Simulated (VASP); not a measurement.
All values below come from PBEsol GGA, VASP's PBE PAW potentials (set 64) (plane waves; VASP).

The input files of a VASP run:

### KPOINTS
```
K-points
0
gamma
7 7 7
0 0 0
```

### INCAR
```
SYSTEM = HfO2
PREC = Accurate; ENCUT = 650; LREAL = F
LASPH = T
EDIFF = 1E-7; NELM = 100; ALGO = Normal
LMAXMIX = 6
ISMEAR = 0; SIGMA = 0.05
GGA = PS
IBRION = 6; NSW = 1; ISIF = 3
POTIM = 0.015; NFREE = 2
LWAVE = F; LCHARG = F
```

POSCAR:
```
HfO2
1
    0.0000000000     2.5100670508     2.5100670508
    2.5100670508     0.0000000000     2.5100670508
    2.5100670508     2.5100670508     0.0000000000
Hf O
1 2
Direct
  0.0000000000   0.0000000000   0.0000000000
  0.7500000000   0.7500000000   0.7500000000
  0.2500000000   0.2500000000   0.2500000000
```

POTCAR, in this order: Hf_pv O (PBE.64 set). Program: vasp_std.

What VASP printed:

OUTCAR:
```


 TOTAL ELASTIC MODULI (kBar)
 Direction    XX          YY          ZZ          XY          YZ          ZX
 --------------------------------------------------------------------------------
 XX        5959.8493   1094.6186   1094.6186      0.0000     -0.0000      0.0000
 YY        1094.6186   5959.8493   1094.6186      0.0000      0.0000      0.0000
 ZZ        1094.6186   1094.6186   5959.8493     -0.0000      0.0000      0.0000
 XY           0.0000      0.0000     -0.0000    734.7266      0.0000     -0.0000
 YZ          -0.0000      0.0000      0.0000      0.0000    734.7266     -0.0000
 ZX           0.0000      0.0000      0.0000     -0.0000     -0.0000    734.7266
 --------------------------------------------------------------------------------
```
(Selected blocks of OUTCAR.)

The structure is cubic fluorite HfO2 (Fm-3m), from a computed database. This is the high-temperature phase; at low temperature HfO2 is monoclinic. In static calculations the cubic phase is unstable to oxygen shifts towards the tetragonal one, which this three-atom cell can't show, so these constants are those of a structure held cubic. It was relaxed first.
